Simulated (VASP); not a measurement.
Calculation: LDA (Ceperley-Alder, Perdew-Zunger), VASP's LDA PAW potentials (set 64) (plane waves; VASP).

Input for VASP

**KPOINTS**
```
kpoints
0
gamma
9 9 2
0 0 0
```

INCAR:
```
# general
SYSTEM   =  MoN
PREC     =  Accurate
ENCUT    =  400
LREAL    =  .FALSE.
LASPH    =  .TRUE.

# electronic loop
EDIFF    =  1E-6
NELM     =  100
ALGO     =  Normal
LMAXMIX  =  4

# smearing
ISMEAR   =  -1
SIGMA    =  0.1

# ions
ISIF     =  2

# output
LWAVE    =  .FALSE.
LCHARG   =  .FALSE.
```

File POSCAR:
```
MoN
1
    2.8625680000     0.0000000000     0.0000000000
   -1.4312840000     2.4790560000     0.0000000000
    0.0000000000     0.0000000000    11.4506320000
Mo N
4 4
Direct
  0.0000000000   0.0000000000   0.2500000000
  0.0000000000   0.0000000000   0.7500000000
  0.0000000000   0.0000000000   0.5000000000
  0.0000000000   0.0000000000   0.0000000000
  0.3333330000   0.6666670000   0.3698500000
  0.6666670000   0.3333330000   0.6301500000
  0.6666670000   0.3333330000   0.8698500000
  0.3333330000   0.6666670000   0.1301500000
```

POTCAR, in this order: Mo_sv N (LDA.64 set). Program: vasp_std.

Output of the run:

OSZICAR:
```
       N       E                     dE             d eps       ncg     rms          rms(c)
DAV:   1     0.761241057506E+03    0.76124E+03   -0.38948E+04  2168   0.146E+03
DAV:   2    -0.491675287568E+02   -0.81041E+03   -0.78993E+03  2328   0.493E+02
DAV:   3    -0.100539347289E+03   -0.51372E+02   -0.50647E+02  2822   0.109E+02
DAV:   4    -0.101604563373E+03   -0.10652E+01   -0.10384E+01  2651   0.133E+01
DAV:   5    -0.101629280203E+03   -0.24717E-01   -0.24137E-01  2600   0.165E+00    0.594E+01
DAV:   6    -0.914772143243E+02    0.10152E+02   -0.98719E+01  2546   0.440E+01    0.155E+01
DAV:   7    -0.907320005573E+02    0.74521E+00   -0.20021E+01  2718   0.205E+01    0.144E+01
DAV:   8    -0.904879677265E+02    0.24403E+00   -0.78142E+00  2689   0.144E+01    0.592E+00
DAV:   9    -0.900323038730E+02    0.45566E+00   -0.32433E+00  2641   0.743E+00    0.922E-01
DAV:  10    -0.900282958635E+02    0.40080E-02   -0.87139E-02  2620   0.153E+00    0.378E-01
DAV:  11    -0.900274899251E+02    0.80594E-03   -0.55656E-03  2748   0.361E-01    0.176E-01
DAV:  12    -0.900274703382E+02    0.19587E-04   -0.36061E-04  2652   0.125E-01    0.498E-02
DAV:  13    -0.900274619998E+02    0.83384E-05   -0.11633E-04  2750   0.478E-02    0.141E-02
DAV:  14    -0.900274598239E+02    0.21758E-05   -0.92340E-06  2323   0.148E-02    0.403E-03
DAV:  15    -0.900274598246E+02   -0.69122E-09   -0.60082E-07  1426   0.347E-03
   1 F= -.90027460E+02 E0= -.89962475E+02  d E =-.129969E+00
```

File OUTCAR:
```
------------------------ aborting loop because EDIFF is reached ----------------------------------------
  FORCE on cell =-STRESS in cart. coord.  units (eV):
  Direction    XX          YY          ZZ          XY          YZ          ZX
  --------------------------------------------------------------------------------------
  Total       -9.9591188     -9.9591140    -11.7688418     -0.0000000     -0.0000000     -0.0000000
  in kB     -196.3631048   -196.3630085   -232.0452603     -0.0000000     -0.0000000     -0.0000000
  external PRESSURE =    -208.2571245 kB  Pullay stress =       0.0000000 kB
  volume of cell :       81.26
      direct lattice vectors                 reciprocal lattice vectors
     2.862568000  0.000000000  0.000000000     0.349336680  0.201689675  0.000000000
    -1.431284000  2.479056000  0.000000000     0.000000000  0.403379351  0.000000000
     0.000000000  0.000000000 11.450632000     0.000000000  0.000000000  0.087331424
  FREE ENERGIE OF THE ION-ELECTRON SYSTEM (eV)
  ---------------------------------------------------
  free  energy   TOTEN  =       -90.0274598246 eV

  energy  without entropy=      -89.8974906665  energy(sigma->0) =      -89.96247525
```
(Selected blocks of OUTCAR.)

At this cut-off the stress carries a Pulay error, which pulls relaxed volumes low.

The structure comes from a computed database's MoN entry; how it stands against other phases isn't given here. The cell was not relaxed at this level.
